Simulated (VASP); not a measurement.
Calculation: PBEsol GGA, VASP's PBE PAW potentials (set 64) (plane waves; VASP 6.6.1).

VASP input:

POSCAR:
```
HgTe
1
    4.1722434786     0.0000000000     0.0000000000
   -2.0861217393     3.6132689679    -0.0000000000
   -0.0000000000    -0.0000000000     7.3174640440
Hg Te
2 2
Direct
  0.0000000000   0.0000000000   0.0000000000
  0.0000000000   0.0000000000   0.5000000000
  0.3333330000   0.6666670000   0.2500000000
  0.6666670000   0.3333330000   0.7500000000
```

### INCAR
```
ISMEAR=0
PREC=Accurate
LORBIT=11   # lm-projected
LMAXMIX=6   # l cut-off of mixed one-centre charges
LWAVE=.FALSE.
ICHARG=11   # fixed density
SYSTEM=HgTe
GGA=PS
SIGMA=0.05   # width (eV)
LCHARG=.FALSE.
ENCUT=400   # plane-wave cut-off (eV)
NELM=100
ALGO=Normal
LREAL=.FALSE.   # projection in real space or not
EDIFF=1E-7   # SCF stop (eV)
LASPH=.TRUE.
```

KPOINTS:
```
k-points along high-symmetry lines
10
Line-mode
Reciprocal
  0.000000   0.000000   0.000000 ! GAMMA
  0.500000   0.000000   0.000000 ! M

  0.500000   0.000000   0.000000 ! M
  0.333333   0.333333   0.000000 ! K

  0.333333   0.333333   0.000000 ! K
  0.000000   0.000000   0.000000 ! GAMMA

  0.000000   0.000000   0.000000 ! GAMMA
  0.000000   0.000000   0.500000 ! A

  0.000000   0.000000   0.500000 ! A
  0.500000   0.000000   0.500000 ! L

  0.500000   0.000000   0.500000 ! L
  0.333333   0.333333   0.500000 ! H

  0.333333   0.333333   0.500000 ! H
  0.000000   0.000000   0.500000 ! A

  0.500000   0.000000   0.500000 ! L
  0.500000   0.000000   0.000000 ! M

  0.333333   0.333333   0.500000 ! H
  0.333333   0.333333   0.000000 ! K
```

POTCAR, in this order: Hg Te (PBE.64 set). Program: vasp_std. Read from the step before: CHGCAR.

Output of the run:

**OUTCAR**
```
 ion  position               nearest neighbor table
   1  0.000  0.000  0.000-   3 3.02   4 3.02   4 3.02   3 3.02   4 3.02   3 3.02   2 3.66   2 3.66
  LATTYP: Found a hexagonal cell.
 ALAT       =     4.1722434786
 C/A-ratio  =     1.7538439647
 Subroutine PRICEL returns:
 Original cell was already a primitive cell.
 Subroutine GETGRP returns: Found 24 space group operations
The static configuration has the point symmetry D_3d.
 The point group associated with its full space group is D_6h.
The dynamic configuration has the point symmetry D_3d.
 Subroutine INISYM returns: Found 24 space group operations
   k-points           NKPTS =     90   k-points in BZ     NKDIM =     90   number of bands    NBANDS=     22
   number of dos      NEDOS =    301   number of ions     NIONS =      4
   total plane-waves  NPLWV =  37632
   dimension x,y,z NGX =    28 NGY =   28 NGZ =   48
   dimension x,y,z NGXF=    56 NGYF=   56 NGZF=   96
   ions per type =               2   2
   PREC   = accura    normal or accurate (medium, high low for compatibility)
   ISTART =      0    job   : 0-new  1-cont  2-samecut
   ICHARG =     11    charge: 1-file 2-atom 10-const
   ISPIN  =      1    spin polarized calculation?
   LNONCOLLINEAR =      F non collinear calculations
   LSORBIT =      F    spin-orbit coupling
   INIWAV =      1    electr: 0-lowe 1-rand  2-diag
...
```

File OSZICAR:
```
       N       E                     dE             d eps       ncg     rms          rms(c)
DAV:   1     0.209184709745E+03    0.20918E+03   -0.14466E+04  3960   0.118E+03
DAV:   2     0.207013760322E+01   -0.20711E+03   -0.20189E+03  4488   0.302E+02
DAV:   3    -0.729074759248E+01   -0.93609E+01   -0.92402E+01  4662   0.646E+01
DAV:   4    -0.739321746120E+01   -0.10247E+00   -0.10225E+00  4946   0.618E+00
DAV:   5    -0.739440443928E+01   -0.11870E-02   -0.11867E-02  4684   0.614E-01
DAV:   6    -0.739443810843E+01   -0.33669E-04   -0.33669E-04  5070   0.827E-02
DAV:   7    -0.739443915546E+01   -0.10470E-05   -0.10467E-05  4638   0.126E-02
DAV:   8    -0.739443919637E+01   -0.40907E-07   -0.41271E-07  3672   0.217E-03
   1 F= -.73944392E+01 E0= -.73931023E+01  d E =-.267372E-02
```

**OUTCAR**
```
 val. band max:        4.5869897752   @ k =   0.4259   0.1481   0.0000

 cond. band min:       4.6075910768   @ k =   0.5000   0.0000   0.1667



 k-point     1 :       0.0000    0.0000    0.0000
  band No.  band energies     occupation
      1      -7.7150      2.00000
      2      -6.5380      2.00000
      3      -2.7157      2.00000
      4      -2.5639      2.00000
      5      -2.5639      2.00000
      6      -2.4541      2.00000
      7      -2.1884      2.00000
      8      -2.1884      2.00000
      9      -2.1358      2.00000
     10      -2.1358      2.00000
     11      -1.9480      2.00000
     12      -1.9480      2.00000
     13      -1.0016      2.00000
     14       3.3775      2.00000
     15       3.4122      2.00000
     16       3.9938      2.00000
     17       3.9938      2.00000
     18       5.0381      0.00000
     19       5.0381      0.00000
     20       7.3355      0.00000
     21       9.4128      0.00000
     22       9.6419      0.00000

 k-point     2 :       0.0556    0.0000    0.0000
  band No.  band energies     occupation
      1      -7.6883      2.00000
      2      -6.5350      2.00000
      3      -2.6866      2.00000
      4      -2.5610      2.00000
      5      -2.5433      2.00000
      6      -2.4521      2.00000
      7      -2.1995      2.00000
      8      -2.1828      2.00000
      9      -2.1406      2.00000
     10      -2.1346      2.00000
     11      -1.9524      2.00000
     12      -1.9476      2.00000
     13      -0.9913      2.00000
     14       2.8860      2.00000
     15       3.4492      2.00000
     16       3.9368      2.00000
     17       4.3953      2.00000
     18       4.8371      0.00000
     19       5.0257      0.00000
     20       7.5839      0.00000
     21       8.9321      0.00000
     22       9.5283      0.00000

 k-point     3 :       0.1111    0.0000    0.0000
  band No.  band energies     occupation
      1      -7.6090      2.00000
      2      -6.5262      2.00000
...
```

The density is held fixed in this step, so its total energy and stress have no physical meaning. The bands along this path are those of a metal: the "val. band max" and "cond. band min" in the output are only the highest filled and lowest empty levels at the sampled k-points, and their small difference is not a band gap. Unless said otherwise, spin-orbit coupling is left out, though it shifts the bands of the heavy elements here.

The structure was generated: HgTe was put into the NiAs type type (P6_3/mmc), which need not be its known phase. It was relaxed first, which changed the volume by +15 %.
